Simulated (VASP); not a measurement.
VASP runs on KNbO₃ share one base input (revPBE GGA, plane waves, VASP's PBE PAW potentials (set 64)) and change the settings named in each case.

**INCAR**
```
SYSTEM = KNbO3
PREC = Accurate
ENCUT = 400
EDIFF = 1E-6
NELM = 100
ALGO = Normal
LREAL = .FALSE.
LASPH = .TRUE.
ISMEAR = 0
SIGMA = 0.1
GGA = RE
LMAXMIX = 4
LWAVE = .FALSE.
LCHARG = .FALSE.
ISIF = 2
```

**POSCAR**
```
KNbO3
1
    3.9997670000     0.0000000000     0.0000000000
    0.0000000000     3.9997670000     0.0000000000
    0.0000000000     0.0000000000    18.0438000000
K Nb O
2 2 6
Direct
  0.0000000000   0.0000000000   0.4441750000
  0.0000000000   0.0000000000   0.6674760000
  0.5000000000   0.5000000000   0.3325240000
  0.5000000000   0.5000000000   0.5558250000
  0.0000000000   0.5000000000   0.3325240000
  0.5000000000   0.0000000000   0.3325240000
  0.5000000000   0.5000000000   0.4441750000
  0.0000000000   0.5000000000   0.5558250000
  0.5000000000   0.0000000000   0.5558250000
  0.5000000000   0.5000000000   0.6674760000
```

KPOINTS:
```
Regular mesh
0
Gamma
4 4 1
```

POTCAR, in this order: K_sv Nb_sv O (PBE.64 set). Program: vasp_std.

```json
[
 {"change": "base run", "E(σ→0) (eV/atom)": "-7.2094", "largest force (eV/Å)": "5.661", "gap on the mesh (eV)": "0.00", "−TS (eV)": "-0.0123"},
 {"change": "EDIFF = 1E-01", "E(σ→0) (eV/atom)": "-7.2210", "largest force (eV/Å)": "5.337", "gap on the mesh (eV)": "0.64", "−TS (eV)": "0.0000"},
 {"change": "EDIFF = 1E-02", "E(σ→0) (eV/atom)": "-7.2095", "largest force (eV/Å)": "5.599", "gap on the mesh (eV)": "0.00", "−TS (eV)": "-0.0127"},
 {"change": "EDIFF = 1E-03", "E(σ→0) (eV/atom)": "-7.2093", "largest force (eV/Å)": "5.685", "gap on the mesh (eV)": "0.00", "−TS (eV)": "-0.0116"},
 {"change": "EDIFF = 1E-04", "E(σ→0) (eV/atom)": "-7.2094", "largest force (eV/Å)": "5.660", "gap on the mesh (eV)": "0.00", "−TS (eV)": "-0.0123"},
 {"change": "EDIFF = 1E-05", "E(σ→0) (eV/atom)": "-7.2094", "largest force (eV/Å)": "5.660", "gap on the mesh (eV)": "0.00", "−TS (eV)": "-0.0123"},
 {"change": "EDIFF = 1E-06", "E(σ→0) (eV/atom)": "-7.2094", "largest force (eV/Å)": "5.661", "gap on the mesh (eV)": "0.00", "−TS (eV)": "-0.0123"},
 {"change": "EDIFF = 1E-08", "E(σ→0) (eV/atom)": "-7.2094", "largest force (eV/Å)": "5.661", "gap on the mesh (eV)": "0.00", "−TS (eV)": "-0.0123"},
 {"change": "EDIFF = 1E-10", "E(σ→0) (eV/atom)": "-7.2094", "largest force (eV/Å)": "5.661", "gap on the mesh (eV)": "0.00", "−TS (eV)": "-0.0123"},
 {"change": "EDIFF = 1E-12 (not converged)", "E(σ→0) (eV/atom)": "-7.2094", "largest force (eV/Å)": "5.661", "gap on the mesh (eV)": "0.00", "−TS (eV)": "-0.0123"}
]
```

Energies of different potentials or functionals have different zeros.  The cell holds a wide vacuum, so values per volume refer to the whole cell.

Left out are runs that ran out of time, are held back, or changed the cell or the kind of run, fixed moments of cells without a moment, rows past the twelfth, gaps on odd meshes, pressures of charged cells and columns that move by less than the noise.

The cell is a hypothetical, unrelaxed four-layer slab of undistorted perovskite KNbO₃, with an NbO₂ layer on one face and a KO layer on the other. It is polar and was run without a dipole correction. The zero gap and large forces belong to this slab, not to bulk KNbO₃, which is an insulator.
